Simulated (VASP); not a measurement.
A cell of GaN (zinc blende) near equilibrium:

```yaml
crystal:
  lattice:
    - [0.00000, 2.24767, 2.24767]
    - [2.24767, 0.00000, 2.24767]
    - [2.24767, 2.24767, 0.00000]
  atoms:
    - { symbol: Ga, position: [0.00000, 0.00000, 0.00000] }
    - { symbol: N, position: [0.25000, 0.25000, 0.25000] }
```

These are PBEsol GGA, VASP's PBE PAW potentials (set 64) (plane waves; VASP) values and carry that method's errors.

```tsv
run	ΔE (meV/atom)	σxx	σyy	σzz	largest shear component, with its sign (GPa)	gap (eV)
as it is	0.0	-0.06	-0.06	-0.06	0.00	1.73
after one change	1.7	2.90	2.90	2.90	0.00	1.83
```
Stress is in GPa, positive when the cell is compressed; gaps are those on the k-mesh, and 0.00 means metallic.

Q: Name the change that produced these shifts.
(A) uniaxial strain of +1.5 % along y
(B) uniaxial strain of -0.5 % along z
(C) isotropic strain of -0.5 %

A: C, isotropic strain of -0.5 %

The compound is GaN in the zinc blende structure, a metastable form; wurtzite is the usual one.
